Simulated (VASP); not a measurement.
# GaCNCl₂: constrained RPA: how the levels kept from screening move one pair's Coulomb integrals

GaCNCl₂, molecule in box, 5 atoms in the cell. PBE, constrained RPA for the effective Coulomb interaction; PAW potentials N_GW, C_GW, Ga_d_GW, Cl_GW (PBE set).

Room added around the molecule (Å): 8; Target states: HOMO and LUMO; Empty bands asked for: 426; Cutoff of the response function (eV): 80.

## Input

INCAR.step1:
```
ENCUT    = 420            # plane-wave cutoff, eV
PREC     = Accurate       # precision mode
ISMEAR   = -1             # smearing method
SIGMA    = 0.02           # smearing width, eV
LASPH    = True           # aspherical terms in the spheres
EDIFF    = 1E-7           # SCF threshold, eV
GGA      = PE             # functional
ALGO     = Normal         # electronic algorithm
NELM     = 150            # most SCF steps
LWAVE    = True           # write WAVECAR
LCHARG   = False          # write CHGCAR
```

INCAR.step2, as INCAR.step1 but for:
```
- NELM = 150
+ NELM = 40
+ NELMIN = 12
+ NBANDS = 444
+ LOPTICS = True
```

INCAR.step3:
```
ENCUT    = 420            # plane-wave cutoff, eV
PREC     = Accurate       # precision mode
ISMEAR   = -1             # smearing method
SIGMA    = 0.02           # smearing width, eV
LASPH    = True           # aspherical terms in the spheres
GGA      = PE             # functional
ALGO     = CRPA           # electronic algorithm
NBANDS   = 444            # bands
ENCUTGW  = 80             # cutoff of the response function
PRECFOCK = Fast         
LOCALIZED_BASIS= BLOCH        
LWAVE    = False          # write WAVECAR
LCHARG   = False          # write CHGCAR
NTARGET_STATES= 18 19         
```

INCAR.step4, as INCAR.step3 but for:
```
+ NCRPA_BANDS = 18 19
```

INCAR.step5 to INCAR.step6 change the same tag again: NCRPA_BANDS = 17 18 19 20, 16 17 18 19 20 21.

KPOINTS:
```
k-points
0
Gamma
  1 1 1
```

POSCAR:
```
GaCNCl2
1.0
   10.6500000000      0.0000000000      0.0000000000
    0.0000000000     11.5200000000      0.0000000000
    0.0000000000      0.0000000000     11.5600000000
N C Ga Cl
1 1 1 2
Direct
    0.6241831000      0.3474348900      0.6538581300
    0.5851126800      0.3997873300      0.5769723200
    0.5200516500      0.4869140600      0.4488667800
    0.3758169000      0.4161762200      0.3461418700
    0.5933943700      0.6525651100      0.4120069200
```

Commands (each step's output is kept before the next begins):
```
cat potpaw_PBE.64/N_GW/POTCAR potpaw_PBE.64/C_GW/POTCAR potpaw_PBE.64/Ga_d_GW/POTCAR potpaw_PBE.64/Cl_GW/POTCAR > POTCAR
cp INCAR.step1 INCAR
mpirun -np 4 vasp_std > vasp.out
cp INCAR.step2 INCAR
mpirun -np 4 vasp_std > vasp.out
cp INCAR.step3 INCAR
mpirun -np 4 vasp_std > vasp.out
rm WFULL*.tmp
cp INCAR.step4 INCAR
mpirun -np 4 vasp_std > vasp.out
rm WFULL*.tmp
cp INCAR.step5 INCAR
mpirun -np 4 vasp_std > vasp.out
rm WFULL*.tmp
cp INCAR.step6 INCAR
mpirun -np 4 vasp_std > vasp.out
```

## Result

- Smallest screened Coulomb mean in the table (eV): 5.92
- Largest (eV): 5.95

The same integrals with different levels kept from screening:

| Transitions left out of the screening | Number of target states | Screened Coulomb mean (eV) | Screened exchange between states (eV) | Bare exchange between states (eV) |
|---|---|---|---|---|
| nothing | 2 | 5.92 | 0.04 | 0.05 |
| HOMO and LUMO (bands 18 to 19) | 2 | 5.92 | 0.04 | 0.05 |
| HOMO-1 to LUMO+1 (bands 17 to 20) | 2 | 5.93 | 0.04 | 0.05 |
| HOMO-2 to LUMO+2 (bands 16 to 21) | 2 | 5.95 | 0.04 | 0.05 |

Target levels:

| Band | Energy (eV) | Occupation |
|---|---|---|
| 18 | -7.89 | 1.00 |
| 19 | -2.92 | 0.00 |

Limits: another level lies only 0.10 eV from the targets, so small changes of the settings can swap it in.

VASP 6.6.1 took 175 s on 4 cores (Intel Xeon 6975P-C (Granite Rapids)), a shared host.
